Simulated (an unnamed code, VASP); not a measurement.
**SiNi (random alloy of the MnP-type NiSi-NiGe line, x = 0): VASP beside the unnamed code**

Wanted: the spread between two codes on one cell, functional and k mesh. Of the first pair: The structure shown is the start of the unnamed-code relaxation below; VASP solves that cell, so the two are compared at the walk's first step.

Program: the unnamed code. Level of theory: plane waves, with VASP 6.6.1 beside it; PBE. Results are calculated unless marked as measured.

**1. The starting structure**

The cell holds 64 atoms: 32 Ni and 32 Si. Its edges and angles: a = 10.380 Å, b = 6.700 Å, c = 11.260 Å, α = 90.0°, β = 90.0°, γ = 90.0°. It derives from SiNi (MnP-type NiSi-NiGe), repeated 2×2×2. MnP-type NiSi-NiGe: 64 atoms, 0 of 32 Si sites given to Ge at random, cell and internal coordinates interpolated linearly between the end members (Vegard's rule); (so at first; earlier steps may have moved the atoms), displaced by a Gaussian of 0.02 A. Lattice constants are starting values near those of PBE.

**2. The unnamed code: relaxation, PBE**

The unnamed code runs on its default PAW (the set named soft_2) files.

The two programs are compared at the cell with which this relaxation starts, whose forces are those of its first step.

input.yaml

```yaml
crystal:
  lattice:
    - [10.38, 0.0, 0.0]
    - [0.0, 6.7, 0.0]
    - [0.0, 0.0, 11.26]
  atoms:
    - { symbol: Ni, position: [0.00703, 0.12317, 0.09281] }
    - { symbol: Ni, position: [0.24403, 0.37758, 0.33966] }
    - { symbol: Ni, position: [0.49946, 0.37273, 0.40682] }
    - { symbol: Ni, position: [0.25342, 0.12936, 0.15259] }
    - { symbol: Si, position: [0.08888, 0.12385, 0.29531] }
    - { symbol: Si, position: [0.15838, 0.37449, 0.04174] }
    - { symbol: Si, position: [0.41058, 0.37674, 0.20475] }
    - { symbol: Si, position: [0.34171, 0.12769, 0.45759] }
    - { symbol: Ni, position: [0.00564, 0.12296, 0.59353] }
    - { symbol: Ni, position: [0.2443, 0.3742, 0.84469] }
    - { symbol: Ni, position: [0.49477, 0.37382, 0.90503] }
    - { symbol: Ni, position: [0.25227, 0.123, 0.65623] }
    - { symbol: Si, position: [0.08735, 0.1257, 0.79625] }
    - { symbol: Si, position: [0.16193, 0.37443, 0.54172] }
    - { symbol: Si, position: [0.40906, 0.38005, 0.70679] }
    - { symbol: Si, position: [0.33827, 0.12557, 0.96043] }
    - { symbol: Ni, position: [0.00413, 0.62684, 0.09428] }
    - { symbol: Ni, position: [0.24542, 0.87159, 0.34313] }
    - { symbol: Ni, position: [0.4957, 0.87675, 0.40774] }
    - { symbol: Ni, position: [0.25569, 0.62585, 0.15782] }
    - { symbol: Si, position: [0.08805, 0.62874, 0.29421] }
    - { symbol: Si, position: [0.15993, 0.87646, 0.04317] }
    - { symbol: Si, position: [0.41268, 0.87954, 0.21058] }
    - { symbol: Si, position: [0.33681, 0.62069, 0.4558] }
    - { symbol: Ni, position: [0.00421, 0.62762, 0.59431] }
    - { symbol: Ni, position: [0.2422, 0.87409, 0.84522] }
    - { symbol: Ni, position: [0.49654, 0.87727, 0.90586] }
    - { symbol: Ni, position: [0.25351, 0.62556, 0.65698] }
    - { symbol: Si, position: [0.08988, 0.62536, 0.79211] }
    - { symbol: Si, position: [0.16123, 0.87536, 0.54531] }
    - { symbol: Si, position: [0.41281, 0.87555, 0.70603] }
    - { symbol: Si, position: [0.33827, 0.62626, 0.95684] }
    - { symbol: Ni, position: [0.50324, 0.12513, 0.09265] }
    - { symbol: Ni, position: [0.74744, 0.37367, 0.34592] }
    - { symbol: Ni, position: [0.99688, 0.37677, 0.40431] }
    - { symbol: Ni, position: [0.75423, 0.12721, 0.15456] }
    - { symbol: Si, position: [0.58899, 0.1251, 0.29086] }
    - { symbol: Si, position: [0.66111, 0.37753, 0.04177] }
    - { symbol: Si, position: [0.91118, 0.37108, 0.20663] }
    - { symbol: Si, position: [0.83639, 0.12835, 0.45743] }
    - { symbol: Ni, position: [0.50385, 0.12269, 0.59601] }
    - { symbol: Ni, position: [0.74989, 0.36945, 0.84595] }
    - { symbol: Ni, position: [0.99924, 0.37601, 0.90412] }
    - { symbol: Ni, position: [0.75556, 0.12446, 0.65518] }
    - { symbol: Si, position: [0.58713, 0.12664, 0.79471] }
    - { symbol: Si, position: [0.6593, 0.37655, 0.54127] }
    - { symbol: Si, position: [0.91205, 0.37514, 0.70637] }
    - { symbol: Si, position: [0.8393, 0.12759, 0.95803] }
    - { symbol: Ni, position: [0.50492, 0.62541, 0.09389] }
    - { symbol: Ni, position: [0.74729, 0.87569, 0.34496] }
    - { symbol: Ni, position: [0.9955, 0.86773, 0.4081] }
    - { symbol: Ni, position: [0.75811, 0.62632, 0.15607] }
    - { symbol: Si, position: [0.58924, 0.62464, 0.29333] }
    - { symbol: Si, position: [0.65834, 0.87346, 0.04153] }
    - { symbol: Si, position: [0.91098, 0.87411, 0.20758] }
    - { symbol: Si, position: [0.83916, 0.62794, 0.45708] }
    - { symbol: Ni, position: [0.50812, 0.61934, 0.5926] }
    - { symbol: Ni, position: [0.74784, 0.88255, 0.84331] }
    - { symbol: Ni, position: [0.99618, 0.87432, 0.90861] }
    - { symbol: Ni, position: [0.75335, 0.62703, 0.65568] }
    - { symbol: Si, position: [0.58705, 0.62594, 0.79419] }
    - { symbol: Si, position: [0.66299, 0.87467, 0.5422] }
    - { symbol: Si, position: [0.91158, 0.87572, 0.7072] }
    - { symbol: Si, position: [0.83936, 0.62846, 0.95736] }
kpoints:
  mp_grid: { grid: [2, 3, 2] }
hamiltonian:
  xc: pbe
scf:
  occupations: { method: fermi_dirac, width: 0.1 }
output:
  forces: true
relax:
  f_tol: 0.04
  max_steps: 150
  cell: {}
```

Run with:

```
$ dft run input.yaml --threads 11 --pin off --max-ram 102400MiB --backend cuda --events-out ev --progress --plain --runs-dir out
```

Numbers of over 12 decimals in the logs are rounded to 6 here.

Log:

```text
Engine: dft, x86_64-unknown-linux-gnu
Pseudopotentials: kind: paw
Pseudopotential: Ni, paw, valence charge 18, recommended cutoff 420 eV (normal), Ni.paw
Pseudopotential: Si, paw, valence charge 4, recommended cutoff 420 eV (normal), Si.paw
Functional definition: PBE
  parameter kappa = 0.804
  parameter beta = 0.066725
  exchange = pbe_x(kappa = kappa, mu = beta*pi^2/3)
  correlation = pbe_c(beta = beta)
device memory: the entry about to start is reckoned to put 26.4 GiB on a device that reports 78.6 GiB free
GPU FFT provider: cuFFT
GPU libraries: cuBLAS 13.8.2, cuFFT 12.4.0, cuSOLVER 12.3.4
Crystal: 64 atoms, lattice volume = 783.088 Å³
Basis set: ecut = 420 eV, 15273 PW (Γ), exchange–correlation on 144×90×160 points (8 copies of the dense FFT grid, shifted against one another)
Bands: 423, of which v1, the nominal top of the filled ones, is band 352 counted from 1 (351 counted from 0)
Symmetry: 1 space group operations
Space group: P1 (ITA 1), of the structure as read, at distance tolerance 9.2e-5 Å
k-points: 8 of 12 (time reversal used)
Non-local potential: Ni, projectors of the file, l = 0: 3, l = 1: 2, l = 2: 3, l = 3: 1
Non-local potential: Si, projectors of the file, l = 0: 2, l = 1: 2, l = 2: 2
PAW form: soft (Blöchl's): semilocal exchange-correlation on the pseudo side does not see the compensation charge
PAW one-centre angular grid: Ni, 590 points (default); XC on 64 Gauss nodes
PAW one-centre angular grid: Si, 110 points (default); XC on 64 Gauss nodes
Initial density: superposition of atomic densities (neutral atoms: chi_scale 0, normalization atom), corrected by the library's trained network
Initial wavefunctions: pseudopotential atomic-orbital guess
GPU buffer pool allocated for 259200 grid points (all kernels)
GPU transforms: local potential and band sums: pruned to the plane-wave sphere, on 72×45×75
Functional: x = pbe(κ = 0.804, μ = 0.219515), c = pbe(β = 0.066725)
SCF iter   1: F=—  HF=-207249.379211 eV  |F-HF|=—  |Δ(HF+E_count)|=         —  Δρ=4.60e-3  dr2=4.53e-2  ethr=1.77e-3  ⟨swp⟩=5.8  Hψ=12637  notcnv=0  defer=92
preconditioner: auto → Kerker (q_TF=auto, 2.680 Å⁻¹)  [metal: Δε(μ)=0.157 eV  Ē_g=6.921 eV  σ=0.100 eV  W_gap=0.37  n_scr=264 (ndim 8)  ℏωp=28.1 eV  f_vac=0.000  D(μ)=14.68/eV (n_scr^D=74)]
SCF iter   2: F=—  HF=-207249.369195 eV  |F-HF|=—  |Δ(HF+E_count)|=   1.00e-2  Δρ=2.28e-3  dr2=1.61e-2  ethr=6.43e-6  ⟨swp⟩=2.0  Hψ=6666  notcnv=0  defer=112
SCF iter   3: F=—  HF=-207249.372905 eV  |F-HF|=—  |Δ(HF+E_count)|=   3.71e-3  Δρ=6.67e-4  dr2=2.60e-3  ethr=2.29e-6  ⟨swp⟩=2.0  Hψ=4272  notcnv=0  defer=112
SCF iter   4: F=—  HF=-207249.376987 eV  |F-HF|=—  |Δ(HF+E_count)|=   4.08e-3  Δρ=1.77e-4  dr2=4.33e-4  ethr=3.70e-7  ⟨swp⟩=2.0  Hψ=4224  notcnv=0  defer=112
SCF iter   5: F=—  HF=-207249.367887 eV  |F-HF|=—  |Δ(HF+E_count)|=   9.10e-3  Δρ=4.72e-5  dr2=4.36e-5  ethr=6.14e-8  ⟨swp⟩=2.1  Hψ=4830  notcnv=0  defer=112
SCF iter   6: F=—  HF=-207249.373294 eV  |F-HF|=—  |Δ(HF+E_count)|=   5.41e-3  Δρ=2.63e-5  dr2=9.59e-6  ethr=6.20e-9  ⟨swp⟩=2.0  Hψ=4707  notcnv=0  defer=112
SCF iter   7: F=—  HF=-207249.373294 eV  |F-HF|=—  |Δ(HF+E_count)|=   2.69e-7  Δρ=1.41e-5  dr2=1.73e-6  ethr=1.36e-9  ⟨swp⟩=1.0  Hψ=3120  notcnv=0  defer=112
SCF iter   8: F=—  HF=-207249.373294 eV  |F-HF|=—  |Δ(HF+E_count)|=   1.63e-7  Δρ=4.17e-6  dr2=3.09e-7  ethr=2.46e-10  ⟨swp⟩=2.0  Hψ=4732  notcnv=0  defer=112
SCF iter   9: F=-207249.373294 eV  HF=-207249.373294 eV  |F-HF|=6.16e-8  |Δ(HF+E_count)|=   1.72e-8  Δρ=2.81e-6  dr2=6.59e-8  ethr=1.42e-11  ⟨swp⟩=3.9  Hψ=10073  notcnv=0
SCF 1 converged in 9 iterations: F = -207249.373294 eV  dr2 = 6.59e-8
  greatest PAW one-centre occupation: 1.000 electrons in one spin orbital (limit 2), on the Ni atom at site 1 (counted from 0), in its partial waves of l = 1
relax step   1: F+E_penalty+E_count = -207249.37329394 eV  Δ(F+E_penalty+E_count) = +0.000e0 eV  max|allowed force component| = 5.741e-1 eV/Å  Δτ_max = 0.0000 Å  P = -0.135 GPa  Ω = 783.088 Å³  (9 SCF iters, dr2 threshold 1.00e-7 eV, accepted)
device memory: the entry about to start is reckoned to put 25.6 GiB (of the 26.4 GiB reckoned in all, the device holds 0.8 GiB already) on a device that reports 77.7 GiB free
GPU FFT provider: cuFFT
GPU libraries: cuBLAS 13.8.2, cuFFT 12.4.0, cuSOLVER 12.3.4
Crystal: 64 atoms, lattice volume = 782.635 Å³
Basis set: ecut = 420 eV, 15289 PW (Γ), exchange–correlation on 144×90×160 points (8 copies of the dense FFT grid, shifted against one another)
Initial density: handed on by an earlier stage of this run
Initial wavefunctions: those handed on with the density
GPU buffer pool allocated for 259200 grid points (all kernels)
GPU transforms: local potential and band sums: pruned to the plane-wave sphere, on 72×45×75
iter 1 solved again at ethr=8.76e-6 eV; its pass at ethr=3.10e-3 eV (dr2=6.17e-2 eV) is discarded
[...]
--- Relaxed structure (5 steps of the walk, 5 accepted, 1 SCFs on fresh bases) ---
  F+E_penalty+E_count = -207249.78869741 eV   max|allowed force component| = 1.622e-3 eV/Å   (the final SCF, on the basis selected at the relaxed cell)
  cell:  # Å, volume = 782.4452 Å³
    - [10.480293, -7.589778654075338e-6, -3.871095672693284e-5]
    - [-4.898990075366547e-6, 6.593093, -3.8590264797330596e-5]
    - [-4.1992810476422324e-5, -6.48546838235735e-5, 11.323777]
  atoms:
    - { symbol: Ni, position: [0.00373502, 0.125409, 0.094162] }
    - { symbol: Ni, position: [0.246576, 0.375391, 0.344174] }
    - { symbol: Ni, position: [0.496565, 0.375410, 0.405989] }
    - { symbol: Ni, position: [0.253740, 0.125395, 0.155990] }
    - { symbol: Si, position: [0.089928, 0.125417, 0.289792] }
    - { symbol: Si, position: [0.160383, 0.375401, 0.039803] }
    - { symbol: Si, position: [0.410377, 0.375410, 0.210350] }
    - { symbol: Si, position: [0.339927, 0.125384, 0.460354] }
    - { symbol: Ni, position: [0.00373153, 0.125393, 0.594169] }
    - { symbol: Ni, position: [0.246573, 0.375403, 0.844161] }
    - { symbol: Ni, position: [0.496575, 0.375409, 0.905996] }
    - { symbol: Ni, position: [0.253740, 0.125395, 0.655989] }
    - { symbol: Si, position: [0.089930, 0.125394, 0.789793] }
    - { symbol: Si, position: [0.160378, 0.375399, 0.539802] }
    - { symbol: Si, position: [0.410386, 0.375391, 0.710358] }
    - { symbol: Si, position: [0.339926, 0.125393, 0.960351] }
    - { symbol: Ni, position: [0.00374571, 0.625387, 0.094156] }
    - { symbol: Ni, position: [0.246555, 0.875390, 0.344155] }
    - { symbol: Ni, position: [0.496565, 0.875407, 0.405988] }
    - { symbol: Ni, position: [0.253736, 0.625399, 0.155988] }
    - { symbol: Si, position: [0.089930, 0.625388, 0.289793] }
    - { symbol: Si, position: [0.160381, 0.875399, 0.039794] }
    - { symbol: Si, position: [0.410374, 0.875385, 0.210352] }
    - { symbol: Si, position: [0.339923, 0.625410, 0.460354] }
    - { symbol: Ni, position: [0.00373837, 0.625407, 0.594158] }
    - { symbol: Ni, position: [0.246571, 0.875392, 0.844156] }
    - { symbol: Ni, position: [0.496570, 0.875395, 0.905991] }
    - { symbol: Ni, position: [0.253740, 0.625404, 0.655988] }
    - { symbol: Si, position: [0.089928, 0.625395, 0.789797] }
    - { symbol: Si, position: [0.160377, 0.875402, 0.539797] }
    - { symbol: Si, position: [0.410385, 0.875410, 0.710350] }
    - { symbol: Si, position: [0.339934, 0.625404, 0.960361] }
    - { symbol: Ni, position: [0.503740, 0.125394, 0.094164] }
    - { symbol: Ni, position: [0.746571, 0.375409, 0.344157] }
    - { symbol: Ni, position: [0.996566, 0.375398, 0.405993] }
    - { symbol: Ni, position: [0.753748, 0.125395, 0.155994] }
    - { symbol: Si, position: [0.589935, 0.125404, 0.289800] }
    - { symbol: Si, position: [0.660389, 0.375392, 0.039799] }
    - { symbol: Si, position: [0.910382, 0.375414, 0.210352] }
    - { symbol: Si, position: [0.839929, 0.125391, 0.460354] }
    - { symbol: Ni, position: [0.503745, 0.125412, 0.594158] }
    - { symbol: Ni, position: [0.746571, 0.375418, 0.844162] }
    - { symbol: Ni, position: [0.996569, 0.375393, 0.905989] }
    - { symbol: Ni, position: [0.753735, 0.125403, 0.655990] }
    - { symbol: Si, position: [0.589939, 0.125395, 0.789807] }
    - { symbol: Si, position: [0.660388, 0.375406, 0.539797] }
    - { symbol: Si, position: [0.910377, 0.375408, 0.710350] }
    - { symbol: Si, position: [0.839930, 0.125392, 0.960346] }
    - { symbol: Ni, position: [0.503751, 0.625406, 0.094164] }
    - { symbol: Ni, position: [0.746570, 0.875379, 0.344154] }
    - { symbol: Ni, position: [0.996570, 0.875415, 0.405981] }
    - { symbol: Ni, position: [0.753738, 0.625412, 0.155990] }
    - { symbol: Si, position: [0.589919, 0.625402, 0.289796] }
    - { symbol: Si, position: [0.660384, 0.875407, 0.039795] }
    - { symbol: Si, position: [0.910387, 0.875387, 0.210344] }
    - { symbol: Si, position: [0.839932, 0.625397, 0.460355] }
    - { symbol: Ni, position: [0.503738, 0.625400, 0.594159] }
    - { symbol: Ni, position: [0.746569, 0.875377, 0.844159] }
    - { symbol: Ni, position: [0.996566, 0.875400, 0.905986] }
    - { symbol: Ni, position: [0.753749, 0.625397, 0.655988] }
    - { symbol: Si, position: [0.589926, 0.625401, 0.789784] }
    - { symbol: Si, position: [0.660385, 0.875399, 0.539794] }
    - { symbol: Si, position: [0.910380, 0.875397, 0.710355] }
    - { symbol: Si, position: [0.839927, 0.625400, 0.960363] }
```

Run time: 8.5 s. Hardware: 1 × NVIDIA H100 80GB HBM3 with 11 threads of AMD EPYC 7R13 (Zen 3), shared host; peak memory 1.4 GiB.

Reading the cycles: dr2 is the Hartree energy of the density residual (eV), the measure of convergence; HF is the Harris–Foulkes estimate of the energy, which meets the free energy F at convergence.

[end of part 1 of 2]

[Lines on the potential files, build, host, timing and source positions are cut from VASP's logs without a mark.]

[Logs are printed without paths, hosts, clocks, repeated set-up lines and the standing remarks that a program may print on its own settings, such as how far it seeks lower states.]

[Hosts, paths, dates, database ids (printed as entryN), source tags and the programs' standing remarks are cut or masked in the printed files.]

[VASP runs that did not converge can be left out without a line of their own.]
